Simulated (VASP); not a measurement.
A cell of AlSb (zinc blende) near equilibrium:

```
AlSb
1.0
    0.00000     3.08421     3.08421
    3.08421     0.00000     3.08421
    3.08421     3.08421     0.00000
Al Sb
1 1
Direct
  0.00000   0.00000   0.00000
  0.25000   0.25000   0.25000
```

The numbers are results of PBEsol GGA, VASP's PBE PAW potentials (set 64) (plane waves; VASP), not measurements.

Unless said otherwise, spin-orbit coupling is left out, though it shifts the bands of the heavy elements here.

| run | ΔE (meV/atom) | σxx | σyy | σzz | largest shear component, with its sign (GPa) | largest force (eV/Å) | gap (eV) |
|---|---|---|---|---|---|---|---|
| as it is | 0.0 | 0.01 | 0.01 | 0.01 | 0.00 | 0.000 | 1.14 |
| after one change | 0.1 | 0.01 | 0.01 | 0.01 | -0.28 | 0.038 | 1.13 |
Stress is in GPa, positive when the cell is compressed; gaps are those on the k-mesh, and 0.00 means metallic.

**Question.** What was changed between the two runs?
A. atom 2 (Sb) moved by 0.100 Å along z
B. shear strain γ_xy = +0.5 %
C. shear strain γ_xz = +2.0 %
D. biaxial strain of +2.0 % in the xy plane

**Answer.** B, shear strain γ_xy = +0.5 %

The compound is AlSb in the zinc blende structure.
